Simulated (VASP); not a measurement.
Level of theory: LDA (Ceperley-Alder, Perdew-Zunger), VASP's LDA PAW potentials (set 64) (plane waves; VASP 6.6.1).

A VASP calculation is set up with these files.

### KPOINTS
```
K-points
0
Gamma
 8 8 13
```

### POSCAR
```
WO3
1
    7.3713751795     0.0000000000     0.0000000000
   -3.6856875897     6.3837980648    -0.0000000000
    0.0000000000     0.0000000000     3.7893515935
W O
3 9
Direct
  0.5000000000   0.5000000000   1.0000000000
  0.0000000000   0.5000000000   1.0000000000
  0.5000000000   0.0000000000   1.0000000000
  0.2147006737   0.4294013474   0.0000000000
  0.7852993263   0.5705986526   1.0000000000
  0.7852993264   0.2147006737   0.0000000000
  0.2147006736   0.7852993263   1.0000000000
  0.5705986526   0.7852993263   1.0000000000
  0.4294013474   0.2147006737   0.0000000000
  0.0000000000   0.5000000000   0.5000000000
  0.5000000000   0.0000000000   0.5000000000
  0.5000000000   0.5000000000   0.5000000000
```

**INCAR**
```
# general
SYSTEM =WO3
PREC   =Accurate
ENCUT  =520
LREAL  =F
LASPH  =T
NBANDS =171

# electronic loop
EDIFF  =1E-7
NELM   =100
ALGO   =Normal
LMAXMIX=6

# smearing
ISMEAR =0
SIGMA  =0.01

# output
LWAVE  =F
LCHARG =F
NEDOS  =1001

# other
LOPTICS=T
CSHIFT =0.1
```

POTCAR, in this order: W_sv O (LDA.64 set). Program: vasp_std.

Output

File OUTCAR:
```
 ion  position               nearest neighbor table
   1  0.500  0.500  0.000-  12 1.89  12 1.89   8 1.90   9 1.90   4 1.90   5 1.90
   2  0.000  0.500  0.000-  10 1.89  10 1.89   6 1.90   7 1.90   4 1.90   5 1.90
   3  0.500  0.000  0.000-  11 1.89  11 1.89   8 1.90   9 1.90   6 1.90   7 1.90
   4  0.215  0.429  0.000-   2 1.90   1 1.90
   5  0.785  0.571  0.000-   2 1.90   1 1.90
   6  0.785  0.215  0.000-   2 1.90   3 1.90
   7  0.215  0.785  0.000-   2 1.90   3 1.90
   8  0.571  0.785  0.000-   1 1.90   3 1.90
   9  0.429  0.215  0.000-   1 1.90   3 1.90
  10  0.000  0.500  0.500-   2 1.89   2 1.89
  11  0.500  0.000  0.500-   3 1.89   3 1.89
  12  0.500  0.500  0.500-   1 1.89   1 1.89
  LATTYP: Found a hexagonal cell.
 ALAT       =     7.3713751795
 C/A-ratio  =     0.5140630481
 Subroutine PRICEL returns:
 Original cell was already a primitive cell.
 Subroutine GETGRP returns: Found 24 space group operations
The static configuration has the point symmetry D_6h.
The dynamic configuration has the point symmetry D_6h.
 Subroutine INISYM returns: Found 24 space group operations
 Subroutine IBZKPT returns following result:
 Found     70 irreducible k-points:

...
```

OSZICAR:
```
       N       E                     dE             d eps       ncg     rms          rms(c)
DAV:   1     0.993519516393E+03    0.99352E+03   -0.38208E+04 23996   0.574E+02
DAV:   2    -0.686656507391E+02   -0.10622E+04   -0.99731E+03 26052   0.217E+02
DAV:   3    -0.145439838295E+03   -0.76774E+02   -0.74946E+02 27863   0.622E+01
DAV:   4    -0.146308603952E+03   -0.86877E+00   -0.86822E+00 27472   0.623E+00
DAV:   5    -0.146314978648E+03   -0.63747E-02   -0.63742E-02 28104   0.503E-01    0.899E+01
DAV:   6    -0.120886551207E+03    0.25428E+02   -0.13976E+01 27088   0.209E+01    0.195E+01
DAV:   7    -0.119805294006E+03    0.10813E+01   -0.41339E+00 26384   0.703E+00    0.233E+01
DAV:   8    -0.119331684601E+03    0.47361E+00   -0.40459E-01 27216   0.385E+00    0.807E+00
DAV:   9    -0.119121205290E+03    0.21048E+00   -0.67970E-02 26696   0.144E+00    0.140E+00
DAV:  10    -0.119115314793E+03    0.58905E-02   -0.86695E-03 27816   0.332E-01    0.633E-01
DAV:  11    -0.119115187682E+03    0.12711E-03   -0.11020E-03 26520   0.856E-02    0.619E-02
DAV:  12    -0.119115253679E+03   -0.65997E-04   -0.64880E-05 27096   0.217E-02    0.525E-02
DAV:  13    -0.119115371331E+03   -0.11765E-03   -0.18890E-05 26040   0.148E-02    0.392E-02
DAV:  14    -0.119115379852E+03   -0.85214E-05   -0.25598E-06 28184   0.406E-03    0.100E-02
DAV:  15    -0.119115390264E+03   -0.10412E-04   -0.71481E-07 25456   0.223E-03    0.778E-03
DAV:  16    -0.119115390169E+03    0.94284E-07   -0.68608E-08 25968   0.145E-03
   1 F= -.11911539E+03 E0= -.11911539E+03  d E =-.276508E-19
 imaginary and real dielectric function
```

### OUTCAR
```
------------------------ aborting loop because EDIFF is reached ----------------------------------------
  FORCE on cell =-STRESS in cart. coord.  units (eV):
  Direction    XX          YY          ZZ          XY          YZ          ZX
  --------------------------------------------------------------------------------------
  Total        0.1136837      0.1136837      0.1004080      0.0000000      0.0000000     -0.0000000
  in kB        1.0214481      1.0214481      0.9021658      0.0000000      0.0000000     -0.0000000
  external PRESSURE =       0.9816873 kB  Pullay stress =       0.0000000 kB
  volume of cell :      178.32
      direct lattice vectors                 reciprocal lattice vectors
     7.371375180  0.000000000  0.000000000     0.135659897  0.078323279  0.000000000
    -3.685687590  6.383798065  0.000000000     0.000000000  0.156646559  0.000000000
     0.000000000  0.000000000  3.789351594     0.000000000  0.000000000  0.263897391
  FREE ENERGIE OF THE ION-ELECTRON SYSTEM (eV)
  ---------------------------------------------------
  free  energy   TOTEN  =      -119.1153901692 eV

  energy  without entropy=     -119.1153901692  energy(sigma->0) =     -119.11539017

 plasma frequency squared (from intraband transitions) (eV^2)
  --------------------------------------------------------------------------------------
       0.000       0.000       0.000
       0.000       0.000       0.000
       0.000       0.000       0.000

 plasma frequency squared (from interband transitions, int dw w eps(2)(w)) (eV^2)
  --------------------------------------------------------------------------------------
     567.259       0.000       0.000       0.000      -0.000       0.000
       0.000      -0.000     567.259       0.000      -0.000       0.000
      -0.000      -0.000      -0.000      -0.000     569.985       0.000
```
(Selected blocks of OUTCAR.)

**OUTCAR**
```
 val. band max:        0.6361158834   @ k =   0.0000   0.0000   0.4615

 cond. band min:       1.1968376638   @ k =   0.0000   0.0000   0.0000


 Fermi energy:         0.6948692358

 k-point     1 :       0.0000    0.0000    0.0000
  band No.  band energies     occupation
      1     -73.6289      2.00000
      2     -73.6271      2.00000
      3     -73.6271      2.00000
      4     -38.2091      2.00000
      5     -38.1925      2.00000
      6     -38.1925      2.00000
      7     -38.1199      2.00000
      8     -38.1190      2.00000
      9     -38.1127      2.00000
     10     -38.1127      2.00000
     11     -38.0834      2.00000
     12     -38.0834      2.00000
     13     -17.6318      2.00000
     14     -17.1270      2.00000
     15     -17.1270      2.00000
     16     -16.7709      2.00000
     17     -16.7377      2.00000
     18     -16.7377      2.00000
     19     -15.5371      2.00000
     20     -15.3809      2.00000
     21     -15.3809      2.00000
     22      -6.4203      2.00000
     23      -6.2051      2.00000
     24      -6.2051      2.00000
     25      -5.0561      2.00000
     26      -3.2031      2.00000
     27      -2.8985      2.00000
     28      -2.8985      2.00000
     29      -2.5018      2.00000
     30      -2.2951      2.00000
     31      -2.2947      2.00000
     32      -2.2071      2.00000
     33      -2.2071      2.00000
     34      -1.8234      2.00000
     35      -1.8234      2.00000
     36      -1.8081      2.00000
     37      -1.8081      2.00000
     38      -1.3199      2.00000
     39      -1.3199      2.00000
     40      -1.0404      2.00000
     41      -0.5727      2.00000
     42      -0.5727      2.00000
     43      -0.4985      2.00000
     44      -0.4985      2.00000
     45      -0.4906      2.00000
     46      -0.4219      2.00000
     47      -0.4141      2.00000
     48      -0.4141      2.00000
     49       1.1968      0.00000
     50       1.2960      0.00000
     51       1.2960      0.00000
...
```

Unless said otherwise, spin-orbit coupling is left out, though it shifts the bands of the heavy elements here.

The structure comes from a computed database's WO3 entry (P6/mmm); how it stands against other phases isn't given here. It was relaxed first.
